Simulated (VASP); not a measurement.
Input:

```
NiTe
1.0
    3.99034     0.00000     0.00000
   -1.99517     3.45574     0.00000
    0.00000     0.00000     5.29356
Ni Te
2 2
Direct
  0.00000   0.00000   0.00000
  0.00000   0.00000   0.50000
  0.33333   0.66667   0.25000
  0.66667   0.33333   0.75000
```

These are PBE GGA, VASP's PBE PAW potentials (set 64) (plane waves; VASP 6.6.1) values and carry that method's errors. Settings: 400 eV cut-off, 7×7×5 Γ-centred mesh, first-order Methfessel-Paxton smearing of 0.10 eV, potentials Ni Te.

Q: Give the stress tensor in GPa (positive for a compressed cell).

A: 
```
1.99  0.00  0.00
0.00  1.99  0.00
0.00  0.00  0.64
```
The pressure is its mean diagonal, 1.54 GPa.

The structure comes from a computed database's NiTe entry (P6_3/mmc); how it stands against other phases isn't given here. The cell was not relaxed at this level. The run is not spin-polarised, so no magnetic state was tried.
